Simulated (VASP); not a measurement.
OSZICAR of a VASP run on La$_{36}$FO$_{53}$:

### OSZICAR
```
       N       E                     dE             d eps       ncg     rms          rms(c)
DAV:   1    -0.749754295185E+03   -0.74975E+03   -0.35114E-04  2331   0.236E-02    0.726E-03
RMM:   2    -0.749754298620E+03   -0.34357E-05   -0.34179E-05  1679   0.170E-02    0.444E-03
RMM:   3    -0.749754300159E+03   -0.15386E-05   -0.13313E-05  1990   0.705E-03    0.213E-03
RMM:   4    -0.749754300601E+03   -0.44231E-06   -0.45534E-06  1615   0.626E-03
   1 F= -.74975430E+03 E0= -.74975213E+03  d E =-.434303E-02  mag=     1.0000
```

### Question
Which electronic solver shows in the log?

### Answer
It is blocked Davidson (ALGO = Normal, or the opening steps of other solvers) and then RMM-DIIS (ALGO = Fast or VeryFast). The INCAR had ALGO = Fast.

### Question
How was spin treated?

### Answer
Collinear spin (ISPIN = 2): the summary line carries one mag value, 1.00 μB in the cell.

### Question
Can the final energy be trusted as converged?

### Answer
The run converged. It stopped with EDIFF = 1E-6, NELM = 100 (PBE GGA, plane waves, VASP's PBE PAW potentials (set 64)). This is a single point at fixed geometry, not a relaxation: forces of up to 0.19 eV/Å remain.   The supercell is sampled at Γ alone, which is coarse: total energies, pressure and levels can be off, energies of defects by several tenths of an eV. The run has a spin-polarised start.

The cell is a supercell of hexagonal La$_2$O$_3$ (P-3m1) in which one F replaces one O, with no net charge. The total moment is imposed (NUPDOWN), so this need not be the lowest spin state.
